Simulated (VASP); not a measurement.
# Vacuum around the molecule (Å) for one kind of calculation, isotropic shielding against span

VASP 6.6.1, NMR shieldings. Wanted: isotropic shielding within 10 ppm; span within 20 ppm.

How a row was found: one setting at a time is tightened, the rest of the input stays as it is, and the loosest value from which all tighter runs agree with the tightest within half of the tolerance is taken.

| Material | Functional | Isotropic shielding: vacuum around the molecule (Å) | Span: vacuum around the molecule (Å) |
|---|---|---|---|
| BiCl₃ (molecule in box) | PBE | 10 | 8 |
| WO₃ (molecule in box) | PBE | 10 | 10 |
| CH₂I₂ (molecule in box) | PBE | 10 | 8 |
| SiH₃I (molecule in box) | PBEsol | 10 | 8 |
| H₂Te (molecule in box) | PBE | 10 | 10 |
| CH₂IBr (molecule in box) | PBE | 10 | 8 |

In 4 of the 6 materials the isotropic shielding asks for a tighter value than the span, and in 2 both need the same.

Wall-clock times: PBEsol relaxation (5 atoms), 1.7 h; PBE relaxation (5 runs, 3 to 5 atoms), 41 min to 2.3 h each. They ran on 4 MPI ranks of various AMD EPYC and Intel Xeon processors. This isn't a like-for-like benchmark. The hosts were shared, so the times are rough.
